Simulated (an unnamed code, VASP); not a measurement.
# Hf11Ga12N12O22 (amorphous HfO2 against GaN(10-10), 9.0 A) in two plane-wave programs, part 2 of 2

Aim: how closely do two programs agree when they are given the same cell, functional and k mesh? Of the first pair: The structure shown is the start of the unnamed-code relaxation below; VASP solves that cell, so the two are compared at the walk's first step.

VASP 6.6.1 and the unnamed code.

So far: The structure; the unnamed code: relaxation, PBE.

## Step 3: VASP: single point, PBE, start cell, pair 1

Level of this step: PBE; plane waves and PAW (Ga_d, N, Hf_pv, O) (VASP).

The same cell, functional, mesh and smearing now go to VASP, with its own data sets.

Lines of VASP's logs that name or quote its potential files are left out.

The input, INCAR:

```
SYSTEM = Hf11Ga12N12O22
PREC = Accurate
ENCUT = 520
EDIFF = 1E-06
NELM = 120
ISMEAR = -1
SIGMA = 0.025
LREAL = Auto
ALGO = Normal
GGA = PE
NBANDS = 544
LASPH = .TRUE.
LORBIT = 11
LWAVE = .FALSE.
LCHARG = .FALSE.
ISIF = 2
GGA_COMPAT = .FALSE.
EFERMI = MIDGAP
NCORE = 4
```

The input, POSCAR:

```
Hf11Ga12N12O22
1.0
   10.4600000000      0.0000000000      0.0000000000
    0.0000000000      9.6300000000      0.0000000000
    0.0000000000      0.0000000000     14.1353900000
Ga N Hf O
24 24 22 44
Direct
    0.9992160612      0.9868431983      0.3338570779
    0.2579063098      0.9809968847      0.0694497994
    0.0082887189      0.1481931464      0.1164806914
    0.2534512428      0.1475700935      0.2654472215
    0.9858317400      0.3200934579      0.3129379522
    0.2656978967      0.3281619938      0.0756116386
    0.0052198853      0.4839356179      0.1102622566
    0.2512523901      0.4874350987      0.2747501130
    0.0066443595      0.6499273105      0.3028922442
    0.2560133843      0.6586604361      0.0850206468
    0.0156883365      0.8236760125      0.1405833161
    0.2640917782      0.8250882658      0.2817679597
    0.5101147228      0.9983592939      0.3092380189
    0.7583747610      0.9854620976      0.0564469746
    0.5068260038      0.1514849429      0.1081469984
    0.7507074570      0.1489511942      0.2500320119
    0.4983269598      0.3314330218      0.3176495307
    0.7480019120      0.3227933541      0.0577203742
    0.5071128107      0.4985565940      0.1150092074
    0.7522466539      0.4805088266      0.2588821391
    0.5114818356      0.6595742471      0.3234434989
    0.7518164436      0.6563136033      0.0663299704
    0.5082695985      0.8264070613      0.1313582434
    0.7600000000      0.8121079958      0.2516379102
    0.0726959847      0.9715368640      0.0568926644
    0.3333556405      0.9950571132      0.3369132369
    0.0616539197      0.1513395639      0.2536329029
    0.3195506692      0.1539563863      0.1292005385
    0.0826864245      0.3112149533      0.0500092321
    0.3060420650      0.3143821391      0.3391770584
[... 78 atom lines left out ...]
    0.3584703633      0.8274454829      0.5469109802
    0.0965391969      0.6040706127      0.4120508879
    0.8520554493      0.6631152648      0.9556298058
    0.0994072658      0.7603946002      0.8458698345
    0.0025047801      0.1811630322      0.8139711745
    0.8640344168      0.6832814123      0.7715032978
```

The input, KPOINTS:

```
Automatic mesh
0
Gamma
1 1 1
0 0 0
```

The projector-augmented-wave data sets are Ga_d, N, Hf_pv and O (PBE family, release 64).

Started as:

```
> mpirun -np 16 vasp_gam
```

Numbers of over 12 decimals in the logs are rounded to 6 here.

What it wrote:

```text
[banner, memory and clock lines left out]
running   16 mpi-ranks, on    1 nodes
[...]
LDA part: xc-table for (Slater+PW92), standard interpolation
 POSCAR, INCAR and KPOINTS ok, starting setup
[...]
entering main loop
       N       E                     dE             d eps       ncg     rms          rms(c)
DAV:   1     0.236822144602E+05    0.23682E+05   -0.36108E+05  1112   0.282E+03
DAV:   2     0.519029380212E+04   -0.18492E+05   -0.17557E+05  1088   0.895E+02
DAV:   3    -0.308204869736E+03   -0.54985E+04   -0.51376E+04  1496   0.359E+02
DAV:   4    -0.106450367703E+04   -0.75630E+03   -0.74520E+03  1480   0.136E+02
[...]
DAV:  18    -0.933482321464E+03   -0.10119E-04   -0.10421E-04  1328   0.262E-02    0.854E-03
DAV:  19    -0.933482323773E+03   -0.23091E-05   -0.27086E-05  1376   0.232E-02    0.788E-03
DAV:  20    -0.933482323752E+03    0.21828E-07   -0.79782E-06  1024   0.147E-02
   1 F= -.93348232E+03 E0= -.93348232E+03  d E =-.234326E-17
```

OUTCAR, selected parts (step 3):

```text
  FREE ENERGIE OF THE ION-ELECTRON SYSTEM (eV)
  ---------------------------------------------------
  free  energy   TOTEN  =      -933.4823237515 eV

  energy  without entropy=     -933.4823237515  energy(sigma->0) =     -933.48232375
```

Harder data sets than Hf_pv exist (the GW ones), and pressures, volumes and forces can shift noticeably with them.

## Step 4: Comparison

Known differences besides the potentials themselves: the data sets hold 1268 valence electrons in the unnamed code (on its default PAW (the set named soft_2) files) and 916 in VASP; the cutoff is 420 eV in the unnamed code and 520 eV in VASP (PREC = Accurate, projectors in real space). Total energies have different zeros and are not compared.

Forces on 10 of the 114 atoms, those with the largest forces and the largest differences (eV/Å; atoms numbered as in POSCAR):

```
atom        unnamed x, y, z           VASP x, y, z
 N29  0.111, -0.240, -0.785  0.131, -0.257, -0.872
Hf49  0.132, -0.148, -0.965  0.024, -0.173, -0.903
Hf52   -0.575, 0.437, 0.763   -0.523, 0.427, 0.616
Hf58   0.053, -0.196, 0.693   0.221, -0.057, 0.565
Hf61   0.322, 0.095, -0.899   0.342, 0.118, -0.827
Hf62   -0.195, 0.300, 0.506   -0.390, 0.307, 0.432
Hf70   0.264, 0.563, -0.642   0.208, 0.577, -0.543
 O97  -0.010, -0.098, 0.589  -0.125, -0.037, 0.732
O100  0.186, -0.395, -0.855  0.297, -0.504, -0.906
O110   -0.069, 0.112, 0.840   -0.037, 0.105, 1.016
```

The forces differ by 55 meV/Å r.m.s., which is 18.8 % of the r.m.s. force of 0.291 eV/Å (both taken over all components).

## Step 5: unnamed code: relaxation, PBE

This run makes the geometry at which the two programs are then compared. The cell compared in this pair holds 1441.22 Å³, against 1423.86 Å³ for the pair before.

The structure compared here is the end of the unnamed-code relaxation.

This is the run of step 2 again, met here at its other cell.

## Step 6: VASP: single point, PBE, cell relaxed in part, pair 2

The same cell, functional, mesh and smearing now go to VASP, with its own data sets.

INCAR, as its differences from that of step 3:

```diff
@@ -2,3 +2,3 @@
 PREC = Accurate
-ENCUT = 520
+ENCUT = 600
 EDIFF = 1E-06
```

The input, POSCAR:

```
Hf11Ga12N12O22
1.0
   10.4600000000      0.0000000000      0.0000000000
    0.0000000000      9.6300000000      0.0000000000
    0.0000000000      0.0000000000     14.3077770000
Ga N Hf O
24 24 22 44
Direct
    0.0076400000      0.9926300000      0.3323700000
    0.2592800000      0.9863100000      0.0503500000
    0.0113000000      0.1460600000      0.1156500000
    0.2632800000      0.1491300000      0.2476700000
    0.9972900000      0.3244900000      0.2897900000
    0.2638900000      0.3340600000      0.0721700000
    0.0062800000      0.4993500000      0.1131600000
    0.2599800000      0.4918800000      0.2659900000
    0.0049200000      0.6492500000      0.3111500000
    0.2552500000      0.6636600000      0.0774800000
    0.0207200000      0.8279700000      0.1461000000
    0.2637600000      0.8295100000      0.2718400000
    0.5019400000      0.0015500000      0.3107100000
    0.7563400000      0.9926600000      0.0557300000
    0.5117900000      0.1563100000      0.1107800000
    0.7535300000      0.1541800000      0.2463000000
    0.5129000000      0.3312400000      0.3235900000
    0.7586600000      0.3274500000      0.0529700000
    0.5109100000      0.4985200000      0.1155000000
    0.7535400000      0.4954900000      0.2561700000
    0.5034800000      0.6622900000      0.3164100000
    0.7538000000      0.6606200000      0.0646800000
    0.5097500000      0.8329100000      0.1323800000
    0.7635700000      0.8197400000      0.2474700000
    0.0715600000      0.9719700000      0.0591600000
    0.3240900000      0.9997500000      0.3221600000
    0.0713200000      0.1505300000      0.2481700000
    0.3234800000      0.1568500000      0.1153800000
    0.0771900000      0.3238900000      0.0615600000
    0.3157400000      0.3174600000      0.3290200000
[... 78 atom lines left out ...]
    0.3647800000      0.8121600000      0.5412000000
    0.0745500000      0.6031200000      0.4294800000
    0.8477100000      0.6631700000      0.9501200000
    0.0924300000      0.8026600000      0.8478000000
    0.0130700000      0.1947800000      0.7983300000
    0.8521200000      0.6849300000      0.7699900000
```

KPOINTS is that of step 3.

Started as:

```
> mpirun -np 16 vasp_gam
```

What it wrote:

```text
[... set-up lines as in an earlier step ...]
 entering main loop
       N       E                     dE             d eps       ncg     rms          rms(c)
DAV:   1     0.256504933612E+05    0.25650E+05   -0.38748E+05  1096   0.307E+03
DAV:   2     0.559171874160E+04   -0.20059E+05   -0.19137E+05  1088   0.978E+02
DAV:   3    -0.236230984932E+03   -0.58279E+04   -0.54630E+04  1456   0.386E+02
DAV:   4    -0.106139050746E+04   -0.82516E+03   -0.81171E+03  1480   0.143E+02
[...]
DAV:  18    -0.936801041454E+03   -0.13214E-04   -0.62394E-05  1616   0.512E-02    0.177E-02
DAV:  19    -0.936801039068E+03    0.23858E-05   -0.31484E-05  1512   0.324E-02    0.122E-02
DAV:  20    -0.936801038192E+03    0.87600E-06   -0.79808E-06  1352   0.132E-02
   1 F= -.93680104E+03 E0= -.93680104E+03  d E =-.493454E-18
```

Hardware: 16 MPI ranks of AMD EPYC 7R43 (Zen 3), shared host.

OUTCAR, selected parts (step 6):

```text
  FREE ENERGIE OF THE ION-ELECTRON SYSTEM (eV)
  ---------------------------------------------------
  free  energy   TOTEN  =      -936.8010381921 eV

  energy  without entropy=     -936.8010381921  energy(sigma->0) =     -936.80103819
```

The run ends at a pressure of -2.77 GPa, with forces up to 0.19 eV/Å.

## Step 7: Side by side

What differs besides the data sets and the points named for the pairs above, as far as they apply: the data sets hold 1268 valence electrons in the unnamed code (on its default PAW (the set named soft_2) files) and 916 in VASP; the cutoff is 420 eV in the unnamed code and 600 eV in VASP (PREC = Accurate, projectors in real space). Total energies have different zeros and are not compared.

The two programs side by side:

```
              quantity  unnamed  VASP  difference
        pressure (GPa)   -1.26  -2.77       +1.51
gap on the k mesh (eV)   2.157  2.146      +0.011
```

Forces on 7 of the 114 atoms, those with the largest forces and the largest differences (eV/Å; atoms numbered as in POSCAR):

```
atom         unnamed x, y, z            VASP x, y, z
Hf50  -0.001, -0.005, -0.008   0.031, -0.035, -0.146
Hf62    0.000, -0.012, 0.008  -0.143, -0.038, -0.125
 O91   0.002, -0.001, -0.009   0.051, -0.003, -0.171
 O97   0.001, -0.006, -0.001   -0.110, -0.029, 0.110
O100    -0.006, 0.003, 0.003   0.116, -0.101, -0.043
O102    -0.010, 0.000, 0.003    -0.011, 0.089, 0.147
O110   -0.007, 0.000, -0.007     0.033, 0.054, 0.169
```

The forces differ by 51 meV/Å r.m.s., where the r.m.s. force is 0.007 eV/Å in the unnamed code and 0.051 eV/Å in VASP: the atoms lie near their places of rest in the unnamed code, so a percentage would say little (all taken over all components). A gap on the mesh is an upper bound, since the band edges may lie between its points; neither run holds spin-orbit coupling, which can move the band edges of a compound of Hf.

## Step 8: What came out

```yaml
r_m_s_force_difference_single_point_pbe_start_cell_pair_1: 19 % of the r.m.s. force
r_m_s_force_difference_single_point_pbe_cell_relaxed_in_part_pair_2: 51 meV/Å
difference_in_pressure_single_point_pbe_cell_relaxed_in_part_pair_2: 1.5 GPa
```

The r.m.s. force difference is 19 % of the r.m.s. force (single point, PBE, start cell, pair 1), beyond the 3 % picked in this series as the mark of a large difference. The data sets hold unlike numbers of valence electrons (1268 in the unnamed code and 916 in VASP), so part of the differences may come from the potentials. What causes the difference of the single point, PBE, start cell, pair 1 pair stays open here. By the marks of this series, far apart in the single point, PBE, cell relaxed in part, pair 2 pair: the r.m.s. force difference, 51 meV/Å and the difference in pressure, 1.5 GPa. What causes the difference of the single point, PBE, cell relaxed in part, pair 2 pair stays open here. Such differences can come from data sets, numerical settings and the points named under the comparisons, not from the functional's error against experiment.

[Lines on the potential files, build, host, timing and source positions are cut from VASP's logs without a mark.]

[Logs are printed without paths, hosts, clocks, repeated set-up lines and the standing remarks that a program may print on its own settings, such as how far it seeks lower states.]

[Hosts, paths, dates, database ids (printed as entryN), source tags and the programs' standing remarks are cut or masked in the printed files.]

[VASP runs that did not converge can be left out without a line of their own.]
